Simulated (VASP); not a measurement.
MnAs (NiAs type) relaxed at rising pressure, in one space group throughout; other phases were not tried. The pressures are those reached. Computed with PBE GGA, VASP's PBE PAW potentials (set 64) (plane waves; VASP).

```tsv
P (GPa)	V (Å³/atom)	k-mesh
0.18	15.822	10×10×6
4.94	15.072	10×10×6
10.07	14.407	10×10×6
19.93	13.400	10×10×6
30.05	12.458	11×11×6
```

A change of mesh leaves a small step in the series.

Fit an equation of state and predict the volume at 44.96 GPa.

Least squares on the third-order Birch-Murnaghan form, P = (3B0/2)(y⁷ − y⁵)[1 + (3/4)(B′ − 4)(y² − 1)] with y = (V0/V)^(1/3), gives V0 = 15.825 Å³/atom, B0 = 99 GPa and B′ = 2.4, and so 11.334 Å³/atom. The run gave 11.775 Å³/atom, +3.9 % from the fit.

The fit spans a change of magnetic state, so its B0 and B′ describe no single state and its extrapolation can't be trusted. The Mn moment falls from 2.67 μB at 4.94 GPa to 1.03 μB at 44.96 GPa, and the c axis lengthens from 5.24 Å at 19.93 GPa to 5.53 Å at 30.05 GPa.

Pressures at which the relaxation failed are left out.

The compound is MnAs in the NiAs type structure. The spin order is ferromagnetic, as the start imposed; others were not tried in this run.
